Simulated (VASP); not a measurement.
```
ZnTe
1.0
    0.00000     3.05000     3.05000
    3.05000     0.00000     3.05000
    3.05000     3.05000     0.00000
Zn Te
1 1
Direct
  0.00000   0.00000   0.00000
  0.25000   0.25000   0.25000
```

The base run (VASP): PBE GGA, plane waves, VASP's PBE PAW potentials (set 64). Settings: 400 eV cut-off, 7×7×7 Γ-centred mesh, Gaussian smearing of 0.050 eV, potentials Zn Te.

One setting is varied; ΔE counts from the most expensive setting. The base run took about 8 core-seconds. Times come from single runs on busy shared machines, so they are rough: good to a factor of about 2.

Pressures at a finite cut-off, here 400 eV, hold a Pulay part, which wasn't tested here.

```csv
setting,cost over the base run,electronic steps,ΔE (meV/atom),pressure (GPa)
KPOINTS 2×2×2 Γ-centred mesh,about 1/2,13,806.6,7.12
KPOINTS 3×3×3 Γ-centred mesh,within a factor of 2,14,168.2,3.04
KPOINTS 5×5×5 Γ-centred mesh,within a factor of 2,12,13.4,1.90
base run,reference,12,1.7,1.79
KPOINTS 8×8×8 Γ-centred mesh,within a factor of 2,12,0.6,1.79
KPOINTS 9×9×9 Γ-centred mesh,within a factor of 2,12,0.3,1.77
KPOINTS 11×11×11 Γ-centred mesh,…,12,0.0,1.78
KPOINTS 13×13×13 Γ-centred mesh,about 3 times,12,0.0,1.78
```

Fill in the missing entries.

- KPOINTS 11×11×11 Γ-centred mesh, cost over the base run: about 2 times

Left out are runs that failed, have no time on record or changed the cell.

The compound is ZnTe in the zinc blende structure. The cell was not relaxed at this level.
